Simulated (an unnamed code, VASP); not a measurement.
# TiSe2 in two plane-wave programs

Aim: how closely do two programs agree when they are given the same cell, functional and k mesh? The cell is taken from a series of runs on this material, whose earlier steps may have relaxed, scaled, displaced or heated it; both programs get it as it stands.

Program: the unnamed code. Level of theory: plane waves, with VASP 6.6.1 beside it; PBE. Results are calculated unless marked as measured.

### 1. The starting structure

The cell holds 3 atoms: 1 Ti and 2 Se. Cell: a = 3.389 Å, b = 3.468 Å, c = 30.460 Å, α = 90.0°, β = 90.0°, γ = 119.3°. Vacuum lies along c.

### 2. The unnamed code: zone-centre phonons, PBE, pair 1

The unnamed code runs on its PAW soft_1 files.

Second derivatives magnify differences that forces hide, and they need a tight electronic threshold.

File input.yaml:

```yaml
crystal:
  lattice:
    - [3.3887605962, 1.0e-10, 0.0]
    - [-1.6943802982, 3.0255183131, 0.0]
    - [0.0, 0.0, 30.46]
  atoms:
    - { symbol: Ti, position: [0.3350788401, 0.6701576802, 0.3282994091] }
    - { symbol: Se, position: [0.6657939132, 0.3315878265, 0.3818679982] }
    - { symbol: Se, position: [0.6657939132, 0.3315878265, 0.2747308199] }
  periodic: [true, true, false]
kpoints:
  mp_grid: { grid: [9, 9, 1] }
hamiltonian:
  xc: pbe
  pseudopotentials: { kind: paw, paw: { folder: soft_1 } }
scf:
  occupations: { method: fixed }
output:
  eigenvalues: true
phonons:
  method: dfpt
```

Run with:

```sh
$ dft run input.yaml --threads 4 --pin off --max-ram 16384MiB --backend cpu --events-out ev --progress --plain --runs-dir out
```

Numbers of over 12 decimals in the logs are rounded to 6 here.

What it wrote:

```text
Warning: crystal.symmetry: narrowed to the stabiliser of the run's FFT grids — unitary ops 4 → 2. A phonons.method: dfpt run fills in the rows of the dynamical matrix that it does not solve by its symmetry operations, which is exact only for operations that map its FFT grids onto themselves: filled in by any other, the frequencies could depend on the order in which like atoms are typed, or, by more than the grids' own error, on where the crystal sits among the grids' points. Excluded: 2 operations. The run can therefore solve more perturbations, solve them on more k-points, or both, and cost more. [rest of the remark cut]
Engine: dft, aarch64-unknown-linux-gnu
Pseudopotentials: kind: paw
Pseudopotential: Ti, paw, valence charge 12, recommended cutoff 420 eV (normal), soft_1/Ti.paw
Pseudopotential: Se, paw, valence charge 16, recommended cutoff 420 eV (normal), soft_1/Se.paw
Functional definition: PBE
  parameter kappa = 0.804
  parameter beta = 0.066725
  exchange = pbe_x(kappa = kappa, mu = beta*pi^2/3)
  correlation = pbe_c(beta = beta)
Crystal: 3 atoms, lattice volume = 312.299 Å³
Basis set: ecut = 420 eV, 6083 PW (Γ), exchange–correlation on 48×48×432 points (8 copies of the dense FFT grid, shifted against one another)
Bands: 27, of which v1, the nominal top of the filled ones, is band 22 counted from 1 (21 counted from 0)
Symmetry: 4 space group operations
k-points: 25 of 81 (irreducible under 2 space group operations, time reversal used)
Non-local potential: Ti, projectors of the file, l = 0: 3, l = 1: 2, l = 2: 3, l = 3: 1
Non-local potential: Se, projectors of the file, l = 0: 2, l = 1: 2, l = 2: 3, l = 3: 1
PAW form: soft (Blöchl's): semilocal exchange-correlation on the pseudo side does not see the compensation charge
PAW one-centre angular grid: Ti, 590 points (default); XC on 64 Gauss nodes
PAW one-centre angular grid: Se, 590 points (default); XC on 64 Gauss nodes
Initial density: superposition of atomic densities (neutral atoms: chi_scale 0, normalization atom)
Initial wavefunctions: pseudopotential atomic-orbital guess
Functional: x = pbe(κ = 0.804, μ = 0.219515), c = pbe(β = 0.066725)
SCF iter   1: F=—  HF=-13441.280027 eV  |F-HF|=—  |Δ(HF+E_count)|=         —  Δρ=2.18e-2  dr2=1.81e0  ethr=3.10e-3  ⟨swp⟩=6.3  Hψ=2932  notcnv=0  defer=54
preconditioner: auto → Resta (q_TF=auto, 1.968 Å⁻¹)  ε∞=2.3  [insulator: Δε(μ)=0.448 eV  Ē_g=7.488 eV  n_scr=18 (ndim 8)  ℏωp=8.4 eV  f_vac=0.763  ε∞_Penn≈2.3  vacuum switching on, ρ_ref=4.1e-3 e/Å³]
SCF iter   2: F=—  HF=-13441.049633 eV  |F-HF|=—  |Δ(HF+E_count)|=   2.30e-1  Δρ=1.79e-2  dr2=2.17e0  ethr=3.10e-3  ⟨swp⟩=3.7  Hψ=1485  notcnv=0  defer=60
SCF iter   3: F=—  HF=-13440.947325 eV  |F-HF|=—  |Δ(HF+E_count)|=   1.02e-1  Δρ=1.33e-2  dr2=1.01e0  ethr=3.10e-3  ⟨swp⟩=3.4  Hψ=1020  notcnv=0  defer=61
SCF iter   4: F=—  HF=-13440.857355 eV  |F-HF|=—  |Δ(HF+E_count)|=   9.00e-2  Δρ=7.26e-3  dr2=2.61e-1  ethr=2.29e-3  ⟨swp⟩=2.1  Hψ=961  notcnv=0  defer=58
SCF iter   5: F=—  HF=-13440.829016 eV  |F-HF|=—  |Δ(HF+E_count)|=   2.83e-2  Δρ=9.10e-4  dr2=2.51e-3  ethr=5.93e-4  ⟨swp⟩=2.7  Hψ=908  notcnv=0  defer=60
SCF iter   6: F=—  HF=-13440.830248 eV  |F-HF|=—  |Δ(HF+E_count)|=   1.23e-3  Δρ=3.41e-4  dr2=2.12e-4  ethr=5.70e-6  ⟨swp⟩=3.0  Hψ=1423  notcnv=0  defer=75
SCF iter   7: F=—  HF=-13440.830297 eV  |F-HF|=—  |Δ(HF+E_count)|=   4.97e-5  Δρ=1.16e-4  dr2=3.31e-5  ethr=4.82e-7  ⟨swp⟩=3.0  Hψ=1427  notcnv=0  defer=75
SCF iter   8: F=—  HF=-13440.830290 eV  |F-HF|=—  |Δ(HF+E_count)|=   7.05e-6  Δρ=9.06e-5  dr2=1.79e-5  ethr=7.52e-8  ⟨swp⟩=3.0  Hψ=1336  notcnv=0  defer=69
SCF iter   9: F=—  HF=-13440.830286 eV  |F-HF|=—  |Δ(HF+E_count)|=   3.83e-6  Δρ=4.27e-5  dr2=3.92e-6  ethr=4.06e-8  ⟨swp⟩=2.2  Hψ=856  notcnv=0  defer=73
SCF iter  10: F=—  HF=-13440.830341 eV  |F-HF|=—  |Δ(HF+E_count)|=   5.49e-5  Δρ=4.12e-6  dr2=7.17e-8  ethr=8.91e-9  ⟨swp⟩=2.6  Hψ=1298  notcnv=0  defer=73
SCF iter  11: F=—  HF=-13440.830341 eV  |F-HF|=—  |Δ(HF+E_count)|=   1.45e-8  Δρ=1.78e-6  dr2=9.91e-9  ethr=1.63e-10  ⟨swp⟩=3.3  Hψ=1045  notcnv=0  defer=71
SCF iter  12: F=—  HF=-13440.830341 eV  |F-HF|=—  |Δ(HF+E_count)|=   2.12e-9  Δρ=1.95e-7  dr2=1.29e-10  ethr=1.00e-12  ⟨swp⟩=21.7  Hψ=6808  notcnv=0
SCF iter  13: F=-13440.830341 eV  HF=-13440.830341 eV  |F-HF|=1.20e-10  |Δ(HF+E_count)|=  9.44e-10  Δρ=2.48e-8  dr2=1.63e-12  ethr=1.00e-12  ⟨swp⟩=8.0  Hψ=3522  notcnv=0
SCF 1 converged in 13 iterations: F = -13440.830341 eV  dr2 = 1.63e-12
  greatest PAW one-centre occupation: 1.000 electrons in one spin orbital (limit 2), on the Se atom at site 2 (counted from 0), in its partial waves of l = 2
DFPT response loops at Γ: preconditioner auto → none (the input reference at scf.mixing.eps_inf says where Resta's filter doesn't serve); β = 0.50; Broyden in place of MSR1
SCF converged after 13 iterations
Free energy (F): -13440.830341 eV
Harris-Foulkes:  -13440.830341 eV  (|F-HF|=1.20e-10)
Internal energy: -13440.830341 eV  (E = F + TS)
E sigma→0 (E₀):  -13440.830341 eV
Fermi energy:    -5.918478 eV
--- Per-component energies (eV) ---
  E_band       = -1579.015707
  E_kinetic    = 501.937204
  E_local      = -107308.337227  (includes V_loc(G=0)·N_el)
  E_nonlocal   = -648.782752
  E_hartree    = 53375.862883
  E_xc         = -287.082523
  E_vxc        = -327.113361  (∫ρ·V_xc dr)
  E_paw        = -5301.401506  (= ΣΔE_a)
  E_vpaw       = -548.444391  (= ΣTr[D̂ρ^β])
  E_aug_tail   = -0.000815  (compensation charges beyond the density's cutoff)
  E_ewald      = 46226.974394
  E_smearing   = -0.000000  (= −TS)
  E_closure    = -0.000000  (closes the sum)
  Σ components = -13440.830341   (vs F -13440.830341, Δ=0.00e0)
--- Band table (eV; the first three rows and the last of 25) ---
  k-point 0: bands = [... 18 lower, -6.8470, -6.7619, -6.1108, -5.9185, -4.6800, -2.9070, -2.8241, -2.8031, ... 1 higher]
  k-point 1: bands = [... 18 lower, -7.0686, -6.6841, -6.2306, -6.1257, -4.7922, -3.1874, -3.1744, -2.7785, ... 1 higher]
  k-point 2: bands = [... 18 lower, -7.8020, -6.5604, -6.5119, -6.4860, -5.1771, -3.4496, -3.1739, -3.1725, ... 1 higher]
  k-point 24: bands = [... 18 lower, -8.7859, -7.8315, -7.5302, -6.4409, -5.2805, -3.5285, -3.3776, -3.0379, ... 1 higher]
--- Phonons (Γ-DFPT): 9 representative perturbations + reference, on 25 of 81 k-points (Σ response iterations 41) ---
  ASR residual: 2.288e-5 → 0.000e0 eV/Å²; symmetrization residual: 1.026e-5 eV/Å²
  The last average, over the group as it would stand without the narrowing to the FFT grids, took up to 3.865e-6 eV/Å² of the zone centre's force constants
  ASR residual per site (eV/Å²): 5.08e-6 2.29e-5 1.05e-5
  Γ frequencies (cm⁻¹): 0.00 0.00 0.00 64.90 74.22 205.80 212.91 229.36 307.46
  non-analytic LO–TO correction: not included (Born effective charges unavailable; polar crystals: no LO–TO splitting at Γ)
```

Elapsed: 67 s, on 4 threads of Arm Neoverse V1, shared host; peak memory 1.2 GiB.

[end of part 1 of 3]

[Lines on the potential files, build, host, timing and source positions are cut from VASP's logs without a mark.]

[Logs are printed without paths, hosts, clocks, repeated set-up lines and the standing remarks that a program may print on its own settings, such as how far it seeks lower states.]

[Hosts, paths, dates, database ids (printed as entryN), source tags and the programs' standing remarks are cut or masked in the printed files.]

[VASP runs that did not converge can be left out without a line of their own.]
